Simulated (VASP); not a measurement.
These are rev-vdW-DF2, VASP's PBE PAW potentials (set 64) (plane waves; VASP) values and carry that method's errors.

VASP ran on this input.

### POSCAR
```
VN
1
    0.0000000000     2.0298502458     2.0298502458
    2.0298502458     0.0000000000     2.0298502458
    2.0298502458     2.0298502458     0.0000000000
V N
1 1
Direct
  0.0000000000   0.0000000000   0.0000000000
  0.5000000000   0.5000000000   0.5000000000
```

File KPOINTS:
```
kpoints
0
gamma
 15 15 15
```

INCAR:
```
PARAM2=0.7114
LWAVE=F
ALGO=Normal   # blocked Davidson
ISMEAR=1   # Methfessel-Paxton
ZAB_VDW=-1.8867
LMAXMIX=4
ENCUT=520   # plane-wave cut-off (eV)
PARAM1=0.1234568
LUSE_VDW=T
SIGMA=0.1   # width (eV)
PREC=Accurate
LCHARG=F
AGGAC=0.0
EDIFF=1E-7   # SCF stop (eV)
NELM=100   # most electronic steps
LREAL=F
SYSTEM=VN
GGA=MK
ISIF=2   # forces and stress, cell fixed
LASPH=T   # aspherical one-centre terms
```

POTCAR, in this order: V_sv N (PBE.64 set). Program: vasp_std.

The resulting files:

OSZICAR:
```
       N       E                     dE             d eps       ncg     rms          rms(c)
DAV:   1     0.153656385216E+03    0.15366E+03   -0.10159E+04  3125   0.159E+03
DAV:   2    -0.134545339795E+02   -0.16711E+03   -0.16179E+03  3345   0.429E+02
DAV:   3    -0.209204590040E+02   -0.74659E+01   -0.73613E+01  3429   0.932E+01
DAV:   4    -0.210250529380E+02   -0.10459E+00   -0.10417E+00  3535   0.105E+01
DAV:   5    -0.210266262604E+02   -0.15733E-02   -0.15733E-02  3454   0.104E+00    0.326E+01
DAV:   6    -0.167726478977E+02    0.42540E+01   -0.31507E+01  3928   0.738E+01    0.958E+00
DAV:   7    -0.158483338798E+02    0.92431E+00   -0.76484E+00  3593   0.362E+01    0.107E+01
DAV:   8    -0.157424495433E+02    0.10588E+00   -0.83587E-01  3306   0.141E+01    0.154E+00
DAV:   9    -0.157118128333E+02    0.30637E-01   -0.84606E-02  3554   0.452E+00    0.308E-01
DAV:  10    -0.157114490881E+02    0.36375E-03   -0.59077E-03  3260   0.953E-01    0.301E-01
DAV:  11    -0.157112753388E+02    0.17375E-03   -0.94088E-04  3155   0.408E-01    0.909E-02
DAV:  12    -0.157112849205E+02   -0.95817E-05   -0.24239E-04  3175   0.186E-01    0.823E-02
DAV:  13    -0.157112692894E+02    0.15631E-04   -0.63048E-05  3155   0.927E-02    0.600E-03
DAV:  14    -0.157112693545E+02   -0.65038E-07   -0.71211E-07  3614   0.107E-02
   1 F= -.15711269E+02 E0= -.15710905E+02  d E =-.109208E-02
```

File OUTCAR:
```
------------------------ aborting loop because EDIFF is reached ----------------------------------------
  FORCE on cell =-STRESS in cart. coord.  units (eV):
  Direction    XX          YY          ZZ          XY          YZ          ZX
  --------------------------------------------------------------------------------------
  Total        1.0889226      1.0889226      1.0889226     -0.0000000      0.0000000     -0.0000000
  in kB      104.3003099    104.3003099    104.3003099     -0.0000000      0.0000000     -0.0000000
  external PRESSURE =     104.3003099 kB  Pullay stress =       0.0000000 kB
  volume of cell :       16.73
      direct lattice vectors                 reciprocal lattice vectors
     0.000000000  2.029850246  2.029850246    -0.246323590  0.246323590  0.246323590
     2.029850246  0.000000000  2.029850246     0.246323590 -0.246323590  0.246323590
     2.029850246  2.029850246  0.000000000     0.246323590  0.246323590 -0.246323590
  FREE ENERGIE OF THE ION-ELECTRON SYSTEM (eV)
  ---------------------------------------------------
  free  energy   TOTEN  =       -15.7112693545 eV

  energy  without entropy=      -15.7101772774  energy(sigma->0) =      -15.71090533
```
(Selected blocks of OUTCAR.)

**OUTCAR**
```
 val. band max:       12.4953857357   @ k =  -0.4000   0.2667   0.1333

 cond. band min:      12.5053940610   @ k =  -0.3333   0.3333   0.1333


 Fermi energy:        12.4995217201

 k-point     1 :       0.0000    0.0000    0.0000
  band No.  band energies     occupation
      1     -52.6990      2.00000
      2     -26.4319      2.00000
      3     -26.4319      2.00000
      4     -26.4319      2.00000
      5      -5.6986      2.00000
      6      10.2147      2.00000
      7      10.2147      2.00000
      8      10.2147      2.00000
      9      10.8764      2.00000
     10      10.8764      2.00000
     11      10.8764      2.00000
     12      12.0325      2.00000
     13      12.0325      2.00000

 k-point     2 :       0.0667    0.0000    0.0000
  band No.  band energies     occupation
      1     -52.6951      2.00000
      2     -26.4582      2.00000
      3     -26.4343      2.00000
      4     -26.4343      2.00000
      5      -5.6009      2.00000
      6       9.5229      2.00000
      7       9.6564      2.00000
      8       9.6564      2.00000
      9      11.0361      2.00000
     10      11.0361      2.00000
     11      11.3187      2.00000
     12      12.5778      0.02880
     13      12.5778      0.02878

 k-point     3 :       0.1333    0.0000    0.0000
  band No.  band energies     occupation
      1     -52.6840      2.00000
      2     -26.5322      2.00000
      3     -26.4409      2.00000
      4     -26.4409      2.00000
      5      -5.3173      2.00000
      6       8.3942      2.00000
      7       8.7839      2.00000
      8       8.7839      2.00000
      9      11.2947      2.00000
     10      11.2947      2.00000
     11      11.8004      2.00000
     12      13.6155     -0.00000
     13      13.6155     -0.00000

 k-point     4 :       0.2000    0.0000    0.0000
  band No.  band energies     occupation
      1     -52.6675      2.00000
      2     -26.6397      2.00000
      3     -26.4507      2.00000
...
```

The compound is VN in the rock salt structure, which distorts at low temperature. This cell is one point of a volume scan, at 0.97 of the reference volume. The run is not spin-polarised, so no magnetic state was tried. VASP warned that the highest band is occupied, so more bands are needed.
